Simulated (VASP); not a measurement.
OSZICAR of a VASP run on CdS (zinc blende):

### OSZICAR
```
       N       E                     dE             d eps       ncg     rms          rms(c)
DAV:   1     0.108298947569E+03    0.10830E+03   -0.93916E+03   778   0.126E+03
DAV:   2    -0.257616789033E+01   -0.11088E+03   -0.10612E+03   849   0.299E+02
DAV:   3    -0.684342479605E+01   -0.42673E+01   -0.42581E+01   924   0.614E+01
DAV:   4    -0.687114923231E+01   -0.27724E-01   -0.27721E-01   824   0.491E+00
DAV:   5    -0.687149413366E+01   -0.34490E-03   -0.34490E-03   919   0.540E-01    0.131E+01
DAV:   6    -0.637148819050E+01    0.50001E+00   -0.10020E+00  1121   0.177E+01    0.955E+00
DAV:   7    -0.634361904640E+01    0.27869E-01   -0.28005E-01   784   0.461E+00    0.370E+00
DAV:   8    -0.634085192605E+01    0.27671E-02   -0.34890E-02   814   0.308E+00    0.437E-01
DAV:   9    -0.634045212033E+01    0.39981E-03   -0.42924E-03   854   0.126E+00    0.930E-02
DAV:  10    -0.634044231799E+01    0.98023E-05   -0.31694E-04   844   0.322E-01    0.448E-02
DAV:  11    -0.634046130060E+01   -0.18983E-04   -0.44174E-05   759   0.690E-02    0.137E-02
DAV:  12    -0.634046171137E+01   -0.41077E-06   -0.15439E-05   976   0.701E-02    0.972E-03
DAV:  13    -0.634046152406E+01    0.18731E-06   -0.33110E-06   809   0.326E-02
   1 F= -.12771919E+01 E0= -.12771919E+01  d E =-.127719E+01
```

Task: Which electronic solver shows in the log?

Result: It is blocked Davidson (ALGO = Normal, or the opening steps of other solvers). The INCAR had ALGO = Normal.

Task: Can the final energy be trusted as converged?

Result: The run converged. It stopped with EDIFF = 1E-6, NELM = 100, NSW = 40 and EDIFFG = -0.02 after 1 ionic step (PBEsol GGA, plane waves, VASP's PBE PAW potentials (set 64)).

The compound is CdS in the zinc blende structure, a metastable form; wurtzite is the usual one. This run relaxes it under an external pressure of 20 GPa (PSTRESS = 200), where rock salt is the stable form. The F in the last line is therefore the enthalpy, with the pV term; the energy itself is the -6.340 eV of the last electronic step.
